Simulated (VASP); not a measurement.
Computed with optB86b-vdW, VASP's PBE PAW potentials (set 64) (plane waves; VASP).

The input files of a VASP run:

KPOINTS:
```
k-points along high-symmetry lines
15
Line-mode
Reciprocal
  0.000000   0.000000   0.000000 ! GAMMA
  0.500000  -0.500000   0.500000 ! H

  0.500000  -0.500000   0.500000 ! H
  0.000000  -0.000000   0.500000 ! N

  0.000000  -0.000000   0.500000 ! N
  0.000000   0.000000   0.000000 ! GAMMA

  0.000000   0.000000   0.000000 ! GAMMA
  0.250000   0.250000   0.250000 ! P

  0.250000   0.250000   0.250000 ! P
  0.500000  -0.500000   0.500000 ! H

  0.250000   0.250000   0.250000 ! P
  0.000000  -0.000000   0.500000 ! N
```

POSCAR:
```
Ta
1.0
 -1.6500000000   1.6500000000   1.6500000000
  1.6500000000  -1.6500000000   1.6500000000
  1.6500000000   1.6500000000  -1.6500000000
Ta
1
Direct
  0.0000000000   0.0000000000   0.0000000000
```

### INCAR
```
! general
SYSTEM   = Ta
PREC     = Accurate
ENCUT    = 520
LREAL    = F   ! projection in real space or not
LASPH    = T   ! aspherical one-centre terms
ICHARG   = 11

! electronic loop
EDIFF    = 1E-7   ! SCF stop (eV)
NELM     = 100   ! most electronic steps
ALGO     = Normal
LMAXMIX  = 6

! smearing
ISMEAR   = 0   ! Gaussian
SIGMA    = 0.05   ! width (eV)

! functional
GGA      = MK
LUSE_VDW = T
AGGAC    = 0.0
PARAM1   = 0.1234
PARAM2   = 1.0

! output
LWAVE    = F
LCHARG   = F
LORBIT   = 11
```

POTCAR, in this order: Ta_pv (PBE.64 set). Program: vasp_std. Read from the step before: CHGCAR.

What VASP printed:

**OUTCAR**
```
 ion  position               nearest neighbor table
   1  0.000  0.000  0.000-
  LATTYP: Found a body centered cubic cell.
 ALAT       =     3.3000000000
 Subroutine PRICEL returns:
 Original cell was already a primitive cell.
 Subroutine GETGRP returns: Found 48 space group operations
The static configuration has the point symmetry O_h .
The dynamic configuration has the point symmetry O_h .
 Subroutine INISYM returns: Found 48 space group operations
   k-points           NKPTS =     90   k-points in BZ     NKDIM =     90   number of bands    NBANDS=      9
   number of dos      NEDOS =    301   number of ions     NIONS =      1
   total plane-waves  NPLWV =  13824
   dimension x,y,z NGX =    24 NGY =   24 NGZ =   24
   dimension x,y,z NGXF=    48 NGYF=   48 NGZF=   48
   ions per type =               1
   PREC   = accura    normal or accurate (medium, high low for compatibility)
   ISTART =      0    job   : 0-new  1-cont  2-samecut
   ICHARG =     11    charge: 1-file 2-atom 10-const
   ISPIN  =      1    spin polarized calculation?
   LNONCOLLINEAR =      F non collinear calculations
   LSORBIT =      F    spin-orbit coupling
   INIWAV =      1    electr: 0-lowe 1-rand  2-diag
   ENCUT  =  520.0 eV  38.22 Ry    6.18 a.u.   5.31  5.31  5.31*2*pi/ulx,y,z
   NELM   =    100;   NELMIN=  2; NELMDL= -5     # of ELM steps
...
```

OSZICAR:
```
       N       E                     dE             d eps       ncg     rms          rms(c)
DAV:   1     0.486008393948E+02    0.48601E+02   -0.66652E+03  1620   0.116E+03
DAV:   2    -0.937296002997E+01   -0.57974E+02   -0.57056E+02  2074   0.246E+02
DAV:   3    -0.100110842570E+02   -0.63812E+00   -0.61605E+00  1997   0.257E+01
DAV:   4    -0.100175761458E+02   -0.64919E-02   -0.62867E-02  1958   0.167E+00
DAV:   5    -0.100176282154E+02   -0.52070E-04   -0.52027E-04  1891   0.113E-01
DAV:   6    -0.100176293256E+02   -0.11102E-05   -0.11097E-05  2033   0.106E-02
DAV:   7    -0.100176293494E+02   -0.23760E-07   -0.23718E-07  1829   0.104E-03
   1 F= -.10017629E+02 E0= -.10014937E+02  d E =-.538472E-02
```

### OUTCAR
```
 val. band max:        6.0847219590   @ k =   0.0000   0.0000   0.0357

 cond. band min:       6.1054094566   @ k =   0.0357  -0.0357   0.0357



 k-point     1 :       0.0000    0.0000    0.0000
  band No.  band energies     occupation
      1     -27.6548      2.00000
      2     -27.6548      2.00000
      3     -27.6548      2.00000
      4      -2.4932      2.00000
      5       6.1225      0.34137
      6       6.1225      0.34136
      7       6.1225      0.34136
      8       9.4034      0.00000
      9       9.4034      0.00000

 k-point     2 :       0.0357   -0.0357    0.0357
  band No.  band energies     occupation
      1     -27.6773      2.00000
      2     -27.6648      2.00000
      3     -27.6648      2.00000
      4      -2.3778      2.00000
      5       6.1054      0.64040
      6       6.1054      0.64038
      7       6.1767      0.01305
      8       9.2078      0.00000
      9       9.4688      0.00000

 k-point     3 :       0.0714   -0.0714    0.0714
  band No.  band energies     occupation
      1     -27.7416      2.00000
      2     -27.6942      2.00000
      3     -27.6942      2.00000
      4      -2.0392      2.00000
      5       6.0657      1.48794
      6       6.0657      1.48792
      7       6.3382      0.00000
      8       8.6740      0.00000
      9       9.6570      0.00000

 k-point     4 :       0.1071   -0.1071    0.1071
  band No.  band energies     occupation
      1     -27.8386      2.00000
      2     -27.7419      2.00000
      3     -27.7419      2.00000
      4      -1.4987      2.00000
      5       6.0331      1.88558
      6       6.0331      1.88558
      7       6.6048      0.00000
      8       7.9176      0.00000
      9       9.9392      0.00000

 k-point     5 :       0.1429   -0.1429    0.1429
  band No.  band energies     occupation
      1     -27.9555      2.00000
      2     -27.8056      2.00000
      3     -27.8056      2.00000
      4      -0.7916      2.00000
...
```

The density is held fixed in this step, so its total energy and stress have no physical meaning. Ta is a metal: the printed band maximum and minimum are only levels on the path next to the Fermi level, not the edges of a gap. That Fermi level and the occupations come from the points of the path alone, not from a uniform mesh, so they aren't reliable. Unless said otherwise, spin-orbit coupling is left out, though it shifts the bands of the heavy elements here.

The compound is Ta in the bcc structure. The cell was not relaxed at this level.
